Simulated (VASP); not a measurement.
All values below come from PBEsol GGA, VASP's PBE PAW potentials (set 64) (plane waves; VASP).

VASP ran on this input.

**POSCAR**
```
Be2C
1
    0.0000000000     2.1548231991     2.1548231991
    2.1548231991     0.0000000000     2.1548231991
    2.1548231991     2.1548231991    -0.0000000000
Be C
2 1
Direct
  0.2500000000   0.2500000000   0.2500000000
  0.7500000000   0.7500000000   0.7500000000
  1.0000000000   1.0000000000   1.0000000000
```

INCAR:
```
# general
SYSTEM = Be2C
PREC   = Accurate
ENCUT  = 520
LREAL  = .FALSE.
LASPH  = .TRUE.

# electronic loop
EDIFF  = 1E-6
NELM   = 100
ALGO   = Normal

# smearing
ISMEAR = 0
SIGMA  = 0.05

# functional
GGA    = PS

# ions
IBRION = 2
NSW    = 60
ISIF   = 3
EDIFFG = -0.02

# output
LWAVE  = .FALSE.
LCHARG = .FALSE.
```

File KPOINTS:
```
Automatic mesh
0
Gamma
8 8 8
0 0 0
```

POTCAR, in this order: Be C (PBE.64 set). Program: vasp_std.

The run wrote:

**OSZICAR**
```
       N       E                     dE             d eps       ncg     rms          rms(c)
DAV:   1     0.529671616987E+01    0.52967E+01   -0.42172E+03   464   0.937E+02
DAV:   2    -0.190830838527E+02   -0.24380E+02   -0.22567E+02   768   0.127E+02
DAV:   3    -0.194666865938E+02   -0.38360E+00   -0.37359E+00   568   0.172E+01
DAV:   4    -0.194678970900E+02   -0.12105E-02   -0.12105E-02   736   0.103E+00
DAV:   5    -0.194678976043E+02   -0.51426E-06   -0.51426E-06   544   0.158E-02    0.528E+00
DAV:   6    -0.184799598344E+02    0.98794E+00   -0.39266E+00   512   0.111E+01    0.217E+00
DAV:   7    -0.184238493414E+02    0.56110E-01   -0.15482E-01   600   0.294E+00    0.124E+00
DAV:   8    -0.184112065208E+02    0.12643E-01   -0.99117E-03   464   0.123E+00    0.145E-01
DAV:   9    -0.184112206900E+02   -0.14169E-04   -0.71002E-05   760   0.884E-02    0.114E-01
DAV:  10    -0.184112441060E+02   -0.23416E-04   -0.10030E-04   544   0.691E-02    0.134E-02
DAV:  11    -0.184112397590E+02    0.43470E-05   -0.13907E-05   560   0.229E-02    0.564E-03
DAV:  12    -0.184112392372E+02    0.52184E-06   -0.35074E-06   496   0.122E-02
   1 F= -.18411239E+02 E0= -.18411239E+02  d E =-.184112E+02
       N       E                     dE             d eps       ncg     rms          rms(c)
DAV:   1    -0.184116828507E+02   -0.44309E-03   -0.69028E-03   544   0.782E-01    0.897E-02
DAV:   2    -0.184114548901E+02    0.22796E-03   -0.91241E-04   472   0.193E-01    0.242E-02
DAV:   3    -0.184114457122E+02    0.91779E-05   -0.59063E-05   624   0.597E-02    0.717E-03
DAV:   4    -0.184114434766E+02    0.22356E-05   -0.16658E-06   304   0.998E-03    0.192E-03
DAV:   5    -0.184114431665E+02    0.31010E-06   -0.26978E-07   232   0.374E-03
   2 F= -.18411443E+02 E0= -.18411443E+02  d E =-.203929E-03
```

### OUTCAR
```
------------------------ aborting loop because EDIFF is reached ----------------------------------------
  FORCE on cell =-STRESS in cart. coord.  units (eV):
  Direction    XX          YY          ZZ          XY          YZ          ZX
  --------------------------------------------------------------------------------------
  Total       -0.0257969     -0.0257969     -0.0257969      0.0000000      0.0000000     -0.0000000
  in kB       -2.0548239     -2.0548239     -2.0548239      0.0000000      0.0000000     -0.0000000
  external PRESSURE =      -2.0548239 kB  Pullay stress =       0.0000000 kB
  volume of cell :       20.11
      direct lattice vectors                 reciprocal lattice vectors
     0.000000000  2.158527366  2.158527366    -0.231639407  0.231639407  0.231639407
     2.158527366  0.000000000  2.158527366     0.231639407 -0.231639407  0.231639407
     2.158527366  2.158527366 -0.000000000     0.231639407  0.231639407 -0.231639407
  FREE ENERGIE OF THE ION-ELECTRON SYSTEM (eV)
  ---------------------------------------------------
  free  energy   TOTEN  =       -18.4114431665 eV

  energy  without entropy=      -18.4114431665  energy(sigma->0) =      -18.41144317

 reached required accuracy - stopping structural energy minimisation
```
(Selected blocks of OUTCAR.)

**CONTCAR**
```
Be2C
   1.00000000000000
     0.0000000000000000    2.1585273663864313    2.1585273663864313
     2.1585273663864313    0.0000000000000000    2.1585273663864313
     2.1585273663864313    2.1585273663864313   -0.0000000000000000
  Be              C
     2     1
Direct
     0.2500000000000000    0.2500000000000000    0.2500000000000000
     0.7500000000000000    0.7500000000000000    0.7500000000000000
     0.0000000000000000    1.0000000000000000    1.0000000000000000
```

The compound is Be2C in the antifluorite structure. This run relaxes it. Symmetry was kept, so distortions that lower it aren't found. The start is the result of an earlier pass.
